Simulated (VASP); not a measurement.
A 71-atom supercell of AlN (wurtzite) holds Al vacancy in charge state +1. It is relaxed twice in a fixed cell: without spin polarisation (0 μB, with partly filled levels at the Fermi energy), and spin-polarised with the total moment held at 2 μB. Higher moments were not tried, so neither state need be the ground state. Computed with PBE GGA, VASP's PBE PAW potentials (set 64) (plane waves; VASP 6.6.1). Settings: PREC = Normal, LREAL = Auto, ISYM = 0, NELECT = 284.0, EDIFF = 1E-5, 400 eV cut-off, 1×1×1 Γ-centred mesh, Gaussian smearing of 0.050 eV, potentials Al N.

The cell is charged, with a uniform compensating background. The supercell is sampled at Γ alone, which is coarse: total energies, pressure and levels can be off, energies of defects by several tenths of an eV.

Problem. Which of these two states lies lower, and by how much?

Solution. The state with 2 μB lies lower, by 0.59 eV.

The cell is a supercell with a defect, built from AlN (wurtzite).
